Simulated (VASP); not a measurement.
Given:

```
CELL_PARAMETERS angstrom
     10.93707     0.00000     0.00000
      0.00000    10.93707     0.00000
      0.00000     0.00000    10.93707
ATOMIC_POSITIONS crystal
  Si 0.50000 0.00000 0.00000
  Si 0.62500 0.12500 0.12500
  Si 0.75000 0.25000 0.00000
  Si 0.87500 0.37500 0.12500
  Si 0.75000 0.00000 0.25000
  Si 0.87500 0.12500 0.37500
  Si 0.00000 0.00000 0.00000
  Si 0.12500 0.12500 0.12500
  Si 0.25000 0.25000 0.00000
  Si 0.37397 0.37349 0.12512
  Si 0.50000 0.50000 0.00000
  Si 0.62500 0.62500 0.12500
  Si 0.75000 0.75000 0.00000
  Si 0.87500 0.87500 0.12500
  Si 0.25000 0.00000 0.25000
  Si 0.37110 0.12069 0.37180
  Si 0.49776 0.24604 0.25393
  Si 0.62543 0.37930 0.37866
  Si 0.75000 0.50000 0.25000
  Si 0.87500 0.62500 0.37500
  Si 0.50000 0.00000 0.50000
  Si 0.62500 0.12500 0.62500
  Si 0.75000 0.25000 0.50000
  Si 0.87500 0.37500 0.62500
  Si 0.75000 0.00000 0.75000
  Si 0.87500 0.12500 0.87500
  Si 0.00000 0.50000 0.00000
  Si 0.12500 0.62500 0.12500
  Si 0.25000 0.75000 0.00000
  Si 0.37500 0.87500 0.12500
  Si 0.00000 0.25000 0.25000
  Si 0.12608 0.37284 0.37661
  Si 0.24714 0.50206 0.25108
  Si 0.37597 0.62676 0.37537
  Si 0.50000 0.75000 0.25000
  Si 0.62500 0.87500 0.37500
  Si 0.00000 0.00000 0.50000
  Si 0.12500 0.12500 0.62500
  Si 0.25366 0.24926 0.50048
  Si 0.37612 0.37931 0.62652
  Si 0.49951 0.49746 0.50355
  Si 0.62500 0.62500 0.62500
  Si 0.75000 0.75000 0.50000
  Si 0.87500 0.87500 0.62500
  Si 0.25000 0.00000 0.75000
  Si 0.37500 0.12500 0.87500
  Si 0.50000 0.25000 0.75000
  Si 0.62500 0.37500 0.87500
  Si 0.75000 0.50000 0.75000
  Si 0.87500 0.62500 0.87500
  Si 0.00000 0.75000 0.25000
  Si 0.12500 0.87500 0.37500
  Si 0.00000 0.50000 0.50000
  Si 0.12500 0.62500 0.62500
  Si 0.25000 0.75000 0.50000
  Si 0.37500 0.87500 0.62500
  Si 0.00000 0.25000 0.75000
  Si 0.12500 0.37500 0.87500
  Si 0.25000 0.50000 0.75000
  Si 0.37500 0.62500 0.87500
  Si 0.50000 0.75000 0.75000
  Si 0.62500 0.87500 0.87500
  Si 0.00000 0.75000 0.75000
  Si 0.12500 0.87500 0.87500
  Na 0.37613 0.37755 0.37540
```
Cell charge +1.

These are PBE GGA, VASP's PBE PAW potentials (set 64) (plane waves; VASP) values and carry that method's errors. Settings: PREC = Normal, LREAL = Auto, ISYM = 0, NELECT = 262.0, EDIFF = 1E-5, 400 eV cut-off, 1×1×1 Γ-centred mesh, Gaussian smearing of 0.050 eV, potentials Si Na_pv.

The cell is charged, with a uniform compensating background. The supercell is sampled at Γ alone, which is coarse: total energies, pressure and levels can be off, energies of defects by several tenths of an eV.

The ions are relaxed. Predict the relaxed structure.

```
CELL_PARAMETERS angstrom
     10.93707     0.00000     0.00000
      0.00000    10.93707     0.00000
      0.00000     0.00000    10.93707
ATOMIC_POSITIONS crystal
  Si 0.49936 0.99891 0.99895
  Si 0.63004 0.12004 0.12010
  Si 0.75144 0.25063 0.99905
  Si 0.87498 0.37500 0.12511
  Si 0.75120 0.99878 0.25067
  Si 0.87495 0.12478 0.37500
  Si 0.99963 0.99982 0.99972
  Si 0.12449 0.12482 0.12458
  Si 0.24911 0.24909 0.99900
  Si 0.37476 0.37477 0.12094
  Si 0.50066 0.50057 0.99934
  Si 0.62509 0.62505 0.12487
  Si 0.75000 0.74999 0.99999
  Si 0.87484 0.87496 0.12481
  Si 0.24853 0.99857 0.24879
  Si 0.37461 0.11975 0.37495
  Si 0.50712 0.24248 0.24343
  Si 0.62966 0.37520 0.37577
  Si 0.75085 0.50076 0.24930
  Si 0.87493 0.62493 0.37502
  Si 0.50078 0.99860 0.50086
  Si 0.62501 0.12484 0.62506
  Si 0.75128 0.24906 0.50113
  Si 0.87504 0.37495 0.62554
  Si 0.74987 0.00000 0.74995
  Si 0.87476 0.12476 0.87490
  Si 0.99861 0.49936 0.99902
  Si 0.11978 0.63015 0.11995
  Si 0.25067 0.75114 0.99877
  Si 0.37496 0.87496 0.12476
  Si 0.99894 0.24908 0.24930
  Si 0.12045 0.37460 0.37548
  Si 0.24248 0.50734 0.24319
  Si 0.37503 0.63007 0.37528
  Si 0.50099 0.75119 0.24907
  Si 0.62540 0.87487 0.37504
  Si 0.99874 0.99895 0.49942
  Si 0.11989 0.11986 0.63031
  Si 0.24326 0.24252 0.50784
  Si 0.37526 0.37537 0.63051
  Si 0.50748 0.50787 0.50807
  Si 0.63059 0.63069 0.63069
  Si 0.75165 0.75137 0.49941
  Si 0.87510 0.87522 0.62529
  Si 0.25060 0.99873 0.75147
  Si 0.37497 0.12475 0.87512
  Si 0.50108 0.24909 0.75151
  Si 0.62535 0.37493 0.87551
  Si 0.75132 0.49935 0.75163
  Si 0.87508 0.62527 0.87511
  Si 0.99845 0.75107 0.25068
  Si 0.12436 0.87489 0.37501
  Si 0.99891 0.50069 0.50102
  Si 0.12473 0.62525 0.62519
  Si 0.24895 0.75139 0.50108
  Si 0.37498 0.87493 0.62558
  Si 0.99877 0.25060 0.75150
  Si 0.12465 0.37498 0.87528
  Si 0.24878 0.50107 0.75146
  Si 0.37499 0.62503 0.87524
  Si 0.49939 0.75136 0.75178
  Si 0.62527 0.87519 0.87523
  Si 0.99992 0.75012 0.75006
  Si 0.12477 0.87490 0.87503
  Na 0.37525 0.37544 0.37581
```
Cell charge +1.

How much energy does the relaxation gain?

The energy (σ→0) changes by -12.0 meV/atom, in 10 ionic steps.

The cell is a supercell with a defect, built from Si (diamond): Na_i, charge +1. The run is not spin-polarised, so no state with unpaired spins was tried.
